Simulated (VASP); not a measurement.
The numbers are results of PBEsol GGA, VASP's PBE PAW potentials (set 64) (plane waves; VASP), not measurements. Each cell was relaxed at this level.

CrSe is taken here in a layered tetragonal cell, not its usual NiAs-type structure. Without a dispersion term in the relaxation, the distance between its layers is unreliable, and so is what depends on it. Its Cr moments were started parallel, and other spin orders were not tried.

Question: Which of these has an unstable (imaginary) mode at Γ?
A) TiGa, P4/mmm (123)
B) HfO2, Fm-3m (225)
C) BaTiO3, P4mm (99)
D) CrSe, P4/nmm (129)

Answer: C, BaTiO3, P4mm (99). Its optical Γ-point modes are 114i (×2), 169, 175 (×2), 288, 294 (×2), 332, 465 (×2), 527 cm⁻¹.
